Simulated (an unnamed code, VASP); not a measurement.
## Ta2C: VASP beside the unnamed code

```xyz
3
Lattice="3.1265 0.0000 0.0000 -1.5632 2.7076 0.0000 0.0000 0.0000 4.9792" Properties=species:S:1:pos:R:3 pbc="T T T"
Ta    1.5632    0.9025    3.7244
Ta    0.0000    1.8051    1.2548
C     0.0000    0.0000    0.0000
```

Change from the starting cell: volume scaled by 1.02.

Alike in both runs: task single point; functional PBEsol; k mesh 10 × 10 × 6; occupations fermi-dirac, width 0.05 eV; no spin polarisation.

```csv
,VASP,unnamed code
version,VASP 6.6.1,unnamed code
potentials or method,"VASP PAW PBE potentials, release 64 (Ta_pv, C)",unnamed-code PAW
plane-wave cutoff (eV),520,420
valence electrons in the cell,26,30
```

```tsv
	VASP	unnamed code	unnamed code less VASP
gap on the k mesh at the Fermi level (eV)	none	none	-
pressure (GPa)	-7.9	-8.4	-0.44
largest component of the traceless stress (GPa)	0.68	0.66	-0.020
rms of the force components (eV/Å)	0.059	0.079	+0.0195
```

Atom by atom the forces differ by 0.019 eV/Å (rms over components). A gap of «none» marks a metal or a gap that the smearing closes. The two sets of potentials don't hold the same shells in valence.

Caveats: the PAW data sets were made with another functional, which shifts forces and pressure a little (VASP); the PAW data sets come from PBE, with cores solved anew for the run's functional, which leaves a small shift of forces and pressure (unnamed code). The runs have no spin-orbit coupling, so splittings on Ta are missing.

How long it took:

- unnamed code: 6.6 s of wall time on 1 thread of an Intel Xeon at 2.3 GHz, started by `dft run input.yaml --threads 1 --pin off --max-ram 3584MiB --backend cpu --events-out ev --progress --plain --runs-dir out`.

Each time is that of a single run on a host shared with other jobs, which can slow it. A time includes anything else that the run computed. The unnamed code was a development build. These times show the scale of the cost.
